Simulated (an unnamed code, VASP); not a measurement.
## Cross-check of Te2W (2H WTe2 monolayer) between VASP and the unnamed code

Aim: how closely do two programs agree when they are given the same cell, functional and k mesh? The structure shown is the end of the unnamed-code relaxation below.

Calculated with the unnamed code; plane waves, with VASP 6.6.1 beside it; PBE.

## (1) Set-up

The cell holds 3 atoms: 1 W and 2 Te. Cell: a = 3.559 Å, b = 3.559 Å, c = 16.890 Å, α = 90.0°, β = 90.0°, γ = 120.0°. As first built, before any earlier steps moved the atoms or strained the cell (in the runner's words): own sheet built from covalent radii; start for a relaxation. Vacuum lies along c.

Structure file:

```cif
data_structure
_symmetry_space_group_name_H-M 'P 1'
_symmetry_Int_Tables_number 1
_cell_length_a 3.5586
_cell_length_b 3.5586
_cell_length_c 16.8900
_cell_angle_alpha 90.000
_cell_angle_beta 90.000
_cell_angle_gamma 120.000
_cell_volume 185.24
loop_
_atom_site_label
_atom_site_type_symbol
_atom_site_fract_x
_atom_site_fract_y
_atom_site_fract_z
_atom_site_occupancy
W1 W 0.00000 0.00000 0.50000 1
Te2 Te 0.33333 0.66667 0.60738 1
Te3 Te 0.33333 0.66667 0.39262 1
```

## (2) the unnamed code: relaxation, PBE

The unnamed code runs on its default PAW (the set named soft_2) files.

This run makes the geometry at which the two programs are then compared.

The input, input.yaml:

```yaml
crystal:
  lattice:
    - [3.5621694896, 0.0, 0.0]
    - [-1.7810847448, 3.0849292706, 0.0]
    - [0.0, 0.0, 16.89]
  atoms:
    - { symbol: W, position: [0.0, 0.0, 0.5] }
    - { symbol: Te, position: [0.3333333333, 0.6666666667, 0.6072607253] }
    - { symbol: Te, position: [0.3333333333, 0.6666666667, 0.3927392747] }
kpoints:
  mp_grid: { grid: [8, 8, 1] }
scf:
  occupations: { method: fermi_dirac, width: 0.05 }
  max_iter: 100
hamiltonian:
  xc: pbe
relax:
  adjacent_minimum: "off"
  f_tol: 0.01
  max_steps: 60
  cell: { fix: [c, alpha, beta] }
```

On the command line:

```bash
$ dft run input.yaml --threads 4 --pin off --max-ram 10240MiB --backend cpu --events-out ev --progress --plain --runs-dir out
```

Numbers of over 12 decimals in the logs are rounded to 6 here.

Output:

```text
Engine: dft, aarch64-unknown-linux-gnu
Pseudopotentials: kind: paw
Pseudopotential: W, paw, valence charge 14, recommended cutoff 420 eV (normal), W.paw
Pseudopotential: Te, paw, valence charge 16, recommended cutoff 420 eV (normal), Te.paw
Functional definition: PBE
  parameter kappa = 0.804
  parameter beta = 0.066725
  exchange = pbe_x(kappa = kappa, mu = beta*pi^2/3)
  correlation = pbe_c(beta = beta)
Crystal: 3 atoms, lattice volume = 185.605 Å³
Basis set: ecut = 420 eV, 3579 PW (Γ), exchange–correlation on 48×48×240 points (8 copies of the dense FFT grid, shifted against one another)
Bands: 28, of which v1, the nominal top of the filled ones, is band 23 counted from 1 (22 counted from 0)
Symmetry: 12 space group operations
Space group: P-6m2 (ITA 187), of the structure as read, at distance tolerance 5.7e-5 Å
k-points: 10 of 64 (time reversal used)
Non-local potential: W, projectors of the file, l = 0: 3, l = 1: 2, l = 2: 2, l = 3: 1
Non-local potential: Te, projectors of the file, l = 0: 2, l = 1: 2, l = 2: 2, l = 3: 2
PAW form: soft (Blöchl's): semilocal exchange-correlation on the pseudo side does not see the compensation charge
PAW one-centre angular grid: W, 590 points (default); XC on 64 Gauss nodes
PAW one-centre angular grid: Te, 590 points (default); XC on 64 Gauss nodes
Initial density: superposition of atomic densities (neutral atoms: chi_scale 0, normalization atom), corrected by the library's trained network
Initial wavefunctions: pseudopotential atomic-orbital guess
Functional: x = pbe(κ = 0.804, μ = 0.219515), c = pbe(β = 0.066725)
SCF iter   1: F=—  HF=-24344.925627 eV  |F-HF|=—  |Δ(HF+E_count)|=         —  Δρ=2.84e-3  dr2=6.93e-3  ethr=1.77e-3  ⟨swp⟩=9.7  Hψ=1427  notcnv=0
preconditioner: auto → Resta (q_TF=auto, 2.162 Å⁻¹)  ε∞=3.4  [insulator: Δε(μ)=1.398 eV  Ē_g=7.460 eV  σ=0.050 eV  W_gap=1.00  n_scr=28 (ndim 8)  ℏωp=11.6 eV  f_vac=0.568  D(μ)=0.00/eV (n_scr^D=0)  ε∞_Penn≈3.4  vacuum switching on, ρ_ref=4.0e-3 e/Å³]
SCF iter   2: F=—  HF=-24344.930715 eV  |F-HF|=—  |Δ(HF+E_count)|=   5.09e-3  Δρ=1.54e-3  dr2=2.20e-3  ethr=1.51e-5  ⟨swp⟩=2.0  Hψ=600  notcnv=0  defer=2
SCF iter   3: F=—  HF=-24344.933302 eV  |F-HF|=—  |Δ(HF+E_count)|=   2.59e-3  Δρ=2.05e-4  dr2=2.50e-4  ethr=4.79e-6  ⟨swp⟩=2.5  Hψ=410  notcnv=0  defer=2
SCF iter   4: F=—  HF=-24344.933305 eV  |F-HF|=—  |Δ(HF+E_count)|=   2.68e-6  Δρ=1.51e-4  dr2=1.30e-4  ethr=5.42e-7  ⟨swp⟩=2.9  Hψ=512  notcnv=0  defer=2
SCF iter   5: F=—  HF=-24344.933296 eV  |F-HF|=—  |Δ(HF+E_count)|=   8.56e-6  Δρ=4.40e-5  dr2=7.16e-6  ethr=2.82e-7  ⟨swp⟩=2.0  Hψ=299  notcnv=0  defer=2
SCF iter   6: F=—  HF=-24344.933319 eV  |F-HF|=—  |Δ(HF+E_count)|=   2.23e-5  Δρ=1.67e-5  dr2=1.15e-6  ethr=1.56e-8  ⟨swp⟩=2.0  Hψ=357  notcnv=0  defer=2
SCF iter   7: F=-24344.933319 eV  HF=-24344.933319 eV  |F-HF|=3.06e-8  |Δ(HF+E_count)|=   3.78e-7  Δρ=4.22e-6  dr2=9.29e-8  ethr=2.17e-10  ⟨swp⟩=4.3  Hψ=1209  notcnv=0
SCF 1 converged in 7 iterations: F = -24344.933319 eV  dr2 = 9.29e-8
  greatest PAW one-centre occupation: 0.999 electrons in one spin orbital (limit 2), on the W atom at site 0 (counted from 0), in its partial waves of l = 0
relax step   1: F+E_penalty+E_count = -24344.93331916 eV  Δ(F+E_penalty+E_count) = +0.000e0 eV  max|allowed force component| = 7.851e-3 eV/Å  Δτ_max = 0.0000 Å  P = -0.030 GPa  Ω = 185.605 Å³  fix = [c, alpha, beta]  reactions: c +0.024 GPa  (7 SCF iters, dr2 threshold 1.00e-7 eV, accepted)
[...]
relax step   2: F+E_penalty+E_count = -24344.93332005 eV  Δ(F+E_penalty+E_count) = -8.875e-7 eV  max|allowed force component| = 3.443e-2 eV/Å  Δτ_max = 0.0059 Å  P = -0.024 GPa  Ω = 184.847 Å³  energy of the carried Pulay correction = +6.560e-5 eV  fix = [c, alpha, beta]  (6 SCF iters, dr2 threshold 7.99e-9 eV, rejected (line search))
[...]
relax step   3: F+E_penalty+E_count = -24344.93343715 eV  Δ(F+E_penalty+E_count) = -1.180e-4 eV  max|allowed force component| = 2.090e-4 eV/Å  Δτ_max = 0.0020 Å  P = -0.004 GPa  Ω = 185.235 Å³  energy of the carried Pulay correction = +3.197e-5 eV  fix = [c, alpha, beta]  reactions: c -0.001 GPa  (8 SCF iters, accepted)
[...]
relax step   4: F+E_penalty+E_count = -24344.93340419 eV  Δ(F+E_penalty+E_count) = +3.296e-5 eV  max|allowed force component| = 2.046e-4 eV/Å  Δτ_max = 0.0000 Å  P = -0.004 GPa  Ω = 185.235 Å³  fix = [c, alpha, beta]  reactions: c -0.001 GPa  stress off target by 4.97e-3 GPa on what of the cell is left free  SCF on the basis re-selected at this cell (its energy is not comparable with the rows above)  (4 SCF iters)
basis re-selected at this cell: Δ(F+E_penalty+E_count) = +3.296e-5 eV, ΔP = +0.000 GPa vs the last step (what re-selecting the basis moved, of the pressure what is left beyond the Pulay correction that the steps carried, after the strain that the cell walked since its last selection, with what the two solves' SCF thresholds leave and, on support functions, any second-order correction that the steps lacked; it is no m [...]
SCF converged after 4 iterations
Free energy (F): -24344.933404 eV
Harris-Foulkes:  -24344.933404 eV  (|F-HF|=3.27e-11)
Internal energy: -24344.933404 eV  (E = F + TS)
E sigma→0 (E₀):  -24344.933404 eV
Entropy (-TS):   -0.000000 eV (-0.000 meV/atom)
Fermi energy:    2.973201 eV
--- Per-component energies (eV) ---
  E_band       = -1079.073868
  E_kinetic    = 811.677282
  E_local      = -25157.764775  (includes V_loc(G=0)·N_el)
  E_nonlocal   = -618.347225
  E_hartree    = 12609.435817
  E_xc         = -515.117432
  E_vxc        = -446.624004  (∫ρ·V_xc dr)
  E_paw        = -17888.441793  (= ΣΔE_a)
  E_vpaw       = -886.886539  (= ΣTr[D̂ρ^β])
  E_aug_tail   = -0.000427  (compensation charges beyond the density's cutoff)
  E_ewald      = 6413.625149
  E_smearing   = -0.000000  (= −TS)
  E_closure    = -0.000000  (closes the sum)
  Σ components = -24344.933404   (vs F -24344.933404, Δ=0.00e0)
--- Forces (eV/Å), atoms counted from 1 ---
  atom   1  W      0.00000000    -0.00000000     0.00000000
  atom   2  Te    -0.00000000     0.00000000    -0.00020463
  atom   3  Te    -0.00000000     0.00000000     0.00020463
  max |Σ_I F_I| component: 7.40e-17 eV/Å
--- Stress (GPa, compression-positive) ---
       -0.004972       0.000000      -0.000000
        0.000000      -0.004972       0.000000
       -0.000000       0.000000      -0.000746
  P = ⅓ Tr σ = -0.0036 GPa (-0.036 kbar)
--- Relaxed structure (3 steps of the walk, 2 accepted, 1 SCFs on fresh bases) ---
  F+E_penalty+E_count = -24344.93340419 eV   max|allowed force component| = 2.046e-4 eV/Å   (the final SCF, on the basis selected at the relaxed cell)
  cell:  # Å, volume = 185.2351 Å³
    - [3.558619, 0.0, 0.0]
    - [-1.779309, 3.081854, 0.0]
    - [0.0, 0.0, 16.89]
  atoms:
    - { symbol: W, position: [0.0, -2.8783559898885975e-17, 0.500000] }
    - { symbol: Te, position: [0.333333, 0.666667, 0.607377] }
    - { symbol: Te, position: [0.333333, 0.666667, 0.392623] }
```

The job ended after 3.4 s (4 threads of Arm Neoverse V2, shared host; peak memory 0.44 GiB).

## (3) VASP: single point, PBE

The same cell, functional, mesh and smearing now go to VASP, with its own data sets.

Lines of VASP's logs that name or quote its potential files are left out.

The input, INCAR:

```
SYSTEM = Te2W
PREC = Accurate
ENCUT = 600
EDIFF = 1E-06
NELM = 120
ISMEAR = -1
SIGMA = 0.05
LREAL = .FALSE.
ALGO = Normal
GGA = PE
NBANDS = 15
LASPH = .TRUE.
LORBIT = 11
LWAVE = .FALSE.
LCHARG = .FALSE.
ISIF = 2
GGA_COMPAT = .FALSE.
EFERMI = MIDGAP
```

The input, POSCAR:

```
Te2W
1.0
    3.5586188062      0.0000000000      0.0000000000
   -1.7793094031      3.0818542885      0.0000000000
    0.0000000000      0.0000000000     16.8900000000
W Te
1 2
Direct
    0.0000000000      0.0000000000      0.5000000000
    0.3333333333      0.6666666667      0.6073770544
    0.3333333333      0.6666666667      0.3926229456
```

The input, KPOINTS:

```
Automatic mesh
0
Gamma
8 8 1
0 0 0
```

PAW data sets: W and Te (PBE family, release 64).

On the command line:

```bash
$ mpirun -np 1 vasp_std
```

Output:

```text
[banner, memory and clock lines left out]
running    1 mpi-ranks, on    1 nodes
 distrk:  each k-point on    1 cores,    1 groups
 distr:  one band on    1 cores,    1 groups

 POSCAR found type information on POSCAR W Te
 POSCAR found :  2 types and       3 ions
 LDA part: xc-table for (Slater+PW92), standard interpolation
 POSCAR, INCAR and KPOINTS ok, starting setup
 FFT: planning ... GRIDC
 FFT: planning ... GRID_SOFT
 FFT: planning ... GRID
 WAVECAR not read
 entering main loop
       N       E                     dE             d eps       ncg     rms          rms(c)
DAV:   1     0.104570215540E+03    0.10457E+03   -0.64450E+03   300   0.995E+02
DAV:   2    -0.104220718744E+02   -0.11499E+03   -0.10606E+03   461   0.162E+02
DAV:   3    -0.199857793779E+02   -0.95637E+01   -0.94554E+01   419   0.534E+01
DAV:   4    -0.202411680137E+02   -0.25539E+00   -0.25502E+00   404   0.105E+01
DAV:   5    -0.202464064326E+02   -0.52384E-02   -0.52383E-02   462   0.140E+00    0.185E+01
DAV:   6    -0.197054878448E+02    0.54092E+00   -0.19008E+00   435   0.846E+00    0.858E+00
DAV:   7    -0.196186166814E+02    0.86871E-01   -0.13231E+00   363   0.766E+00    0.439E+00
DAV:   8    -0.194853961795E+02    0.13322E+00   -0.23217E-01   370   0.370E+00    0.848E-01
DAV:   9    -0.194841354803E+02    0.12607E-02   -0.57201E-02   391   0.140E+00    0.322E-01
DAV:  10    -0.194826566306E+02    0.14788E-02   -0.34581E-03   399   0.407E-01    0.259E-01
DAV:  11    -0.194822784922E+02    0.37814E-03   -0.58136E-04   398   0.143E-01    0.141E-01
DAV:  12    -0.194820834655E+02    0.19503E-03   -0.36142E-04   414   0.120E-01    0.733E-02
DAV:  13    -0.194819966180E+02    0.86848E-04   -0.11876E-04   398   0.627E-02    0.237E-02
DAV:  14    -0.194819640299E+02    0.32588E-04   -0.33547E-05   321   0.297E-02    0.206E-02
DAV:  15    -0.194820188005E+02   -0.54771E-04   -0.10169E-05   363   0.162E-02    0.193E-02
DAV:  16    -0.194821121340E+02   -0.93333E-04   -0.11100E-05   377   0.144E-02    0.689E-03
DAV:  17    -0.194821423973E+02   -0.30263E-04   -0.47678E-07   311   0.514E-03    0.796E-03
DAV:  18    -0.194821814509E+02   -0.39054E-04   -0.26245E-06   324   0.920E-03    0.458E-03
DAV:  19    -0.194821851885E+02   -0.37375E-05   -0.24815E-07   304   0.390E-03    0.254E-03
DAV:  20    -0.194821865451E+02   -0.13566E-05   -0.96293E-08   269   0.149E-03    0.121E-03
DAV:  21    -0.194821873235E+02   -0.77848E-06   -0.52400E-08   269   0.100E-03
   1 F= -.19482187E+02 E0= -.19482187E+02  d E =-.305006E-06
```

OUTCAR, selected parts (step 3):

```text
ion  position               nearest neighbor table
   1  0.000  0.000  0.500-   2 2.74   3 2.74   2 2.74   3 2.74   2 2.74   3 2.74
   2  0.333  0.667  0.607-   1 2.74   1 2.74   1 2.74   3 3.63
   3  0.333  0.667  0.393-   1 2.74   1 2.74   1 2.74   2 3.63

  LATTYP: Found a hexagonal cell.
 ALAT       =     3.5586188062
 C/A-ratio  =     4.7462234422

 Subroutine GETGRP returns: Found 12 space group operations
 (whereof 12 operations were pure point group operations)

The static configuration has the point symmetry D_3h.

 Found     10 irreducible k-points:

   k-points           NKPTS =     10   k-points in BZ     NKDIM =     10   number of bands    NBANDS=     15

   dimension x,y,z NGX =    28 NGY =   28 NGZ =  140
   dimension x,y,z NGXF=    56 NGYF=   56 NGZF=  280

   ENCUT  =  600.0 eV  44.10 Ry    6.64 a.u.   7.11  7.11 33.73*2*pi/ulx,y,z

   NELECT =      18.0000    total number of electrons

 k-points in reciprocal lattice and weights: Automatic mesh
   0.00000000  0.00000000  0.00000000       0.016
   0.12500000  0.00000000  0.00000000       0.094
   0.25000000  0.00000000  0.00000000       0.094
   0.37500000  0.00000000  0.00000000       0.094
   0.50000000  0.00000000  0.00000000       0.047
   0.12500000  0.12500000  0.00000000       0.094
   0.25000000  0.12500000  0.00000000       0.188
   0.37500000  0.12500000  0.00000000       0.188
   0.25000000  0.25000000  0.00000000       0.094
   0.37500000  0.25000000  0.00000000       0.094

 average (electrostatic) potential at core
       1 -45.5618       2 -94.1334       3 -94.1334

 E-fermi :   0.6551

 k-point     1 :       0.0000    0.0000    0.0000
  band No.  band energies     occupation
    ...
      5      -1.7127      2.00000
      6      -1.7127      2.00000
      7      -0.8099      2.00000
      8      -0.8099      2.00000
      9      -0.4054      2.00000
     10       3.1526      0.00000
     11       3.1526      0.00000
     12       3.4151      0.00000
     13       3.4151      0.00000
     14       3.9535      0.00000
    ...

 k-point     2 :       0.1250    0.0000    0.0000
  band No.  band energies     occupation
    ...
      5      -2.1665      2.00000
      6      -1.5332      2.00000
      7      -1.1102      2.00000
      8      -0.8288      2.00000
      9      -0.4459      2.00000
     10       2.4289      0.00000
     11       2.5480      0.00000
     12       3.0084      0.00000
     13       3.3874      0.00000
     14       4.3322      0.00000
    ...

 k-point     3 :       0.2500    0.0000    0.0000
  band No.  band energies     occupation
    ...
      5      -2.9909      2.00000
      6      -1.6958      2.00000
      7      -1.2788      2.00000
      8      -1.0774      2.00000
      9      -0.7829      2.00000
     10       1.6893      0.00000
     11       2.3056      0.00000
     12       2.4836      0.00000
     13       3.7602      0.00000
     14       4.9053      0.00000
    ...

  Total       -0.2324655     -0.2324655     -0.2670222      0.0000000      0.0000000     -0.0000000
  in kB       -2.0106932     -2.0106932     -2.3095894      0.0000000      0.0000000     -0.0000000
  external PRESSURE =      -2.1103253 kB  Pullay stress =       0.0000000 kB

  energy-cutoff  :      600.00
  volume of cell :      185.24
      direct lattice vectors                 reciprocal lattice vectors
     3.558618806  0.000000000  0.000000000     0.281007901  0.162239987  0.000000000
    -1.779309403  3.081854289  0.000000000     0.000000000  0.324479974  0.000000000
     0.000000000  0.000000000 16.890000000     0.000000000  0.000000000  0.059206631

 POSITION                                       TOTAL-FORCE (eV/Angst)
 -----------------------------------------------------------------------------------
      0.00000      0.00000      8.44500        -0.000000     -0.000000      0.000000
     -0.00000      2.05457     10.25860         0.000000     -0.000000     -0.071916
     -0.00000      2.05457      6.63140        -0.000000      0.000000      0.071916
 -----------------------------------------------------------------------------------
    total drift:                                0.000000     -0.000000     -0.000000

  FREE ENERGIE OF THE ION-ELECTRON SYSTEM (eV)
  ---------------------------------------------------
  free  energy   TOTEN  =       -19.4821873235 eV

  energy  without entropy=      -19.4821870185  energy(sigma->0) =      -19.48218717

 total charge
# of ion       s       p       d       tot
------------------------------------------
    1        0.506   0.507   4.108   5.121
    2        1.380   1.989   0.063   3.432
    3        1.380   1.989   0.063   3.432
--------------------------------------------------
tot          3.266   4.485   4.235  11.986

[... 3 further parts left out ...]
```

## (4) Side by side

Known differences besides the potentials themselves: the data sets hold 46 valence electrons in the unnamed code (on its default PAW (the set named soft_2) files) and 18 in VASP; the cutoff is 420 eV in the unnamed code and 600 eV in VASP; the unnamed code's pressure holds a Pulay correction, VASP's none. Total energies have different zeros and are not compared.

The two programs side by side:

| quantity | unnamed code | VASP | difference |
| --- | --- | --- | --- |
| pressure (GPa) | 0.00 | -0.21 | +0.21 |
| gap on the k mesh (eV) | 1.398 | 1.385 | +0.013 |

Forces (eV/Å; atoms numbered as in POSCAR):

| atom | unnamed code x, y, z | VASP x, y, z |
| --- | --- | --- |
| W1 | 0.000, 0.000, 0.000 | 0.000, 0.000, 0.000 |
| Te2 | 0.000, 0.000, 0.000 | 0.000, 0.000, -0.072 |
| Te3 | 0.000, 0.000, 0.000 | 0.000, 0.000, 0.072 |

The forces differ by 34 meV/Å r.m.s., where the r.m.s. force is 0.000 eV/Å in the unnamed code and 0.034 eV/Å in VASP: the atoms lie near their places of rest in the unnamed code, so a percentage would say little (all taken over all components). A gap on the mesh is an upper bound, since the band edges may lie between its points; neither run holds spin-orbit coupling, which can move the band edges of a compound of W. Where the cell holds vacuum, a pressure given here is an average over it and none of the material.

## (5) Other set-ups

Further runs change the set-up of one program: the unnamed code's method, potentials or start, or VASP's data sets, cutoff or form of LDA. The table gives the unnamed code less VASP for each quantity, since a change that brings one quantity closer may part another.

| run | r.m.s. force difference (meV/Å) | pressure (GPa) | gap on the k mesh (eV) |
| --- | --- | --- | --- |
| as above | 34 | 0.21 | 0.013 |
| VASP with the data sets W and Te_sv_GW | 36 | 0.51 | 0.011 |

## (6) Outcome

```yaml
r_m_s_force_difference_single_point_pbe: 34 meV/Å
```

What this shows: The r.m.s. force difference is 34 meV/Å (single point, PBE), beyond the 12 meV/Å picked in this series as the mark of a large difference. The data sets hold unlike numbers of valence electrons (46 in the unnamed code and 18 in VASP), so part of the differences may come from the potentials. Single point, PBE, VASP with the data sets W and Te_sv_GW: the difference in pressure goes from 0.21 to 0.51 GPa. How closely two codes agree says nothing of how well the functional describes the real material.

[Lines on the potential files, build, host, timing and source positions are cut from VASP's logs without a mark.]

[Logs are printed without paths, hosts, clocks, repeated set-up lines and the standing remarks that a program may print on its own settings, such as how far it seeks lower states.]

[Hosts, paths, dates, database ids (printed as entryN), source tags and the programs' standing remarks are cut or masked in the printed files.]

[VASP runs that did not converge can be left out without a line of their own.]
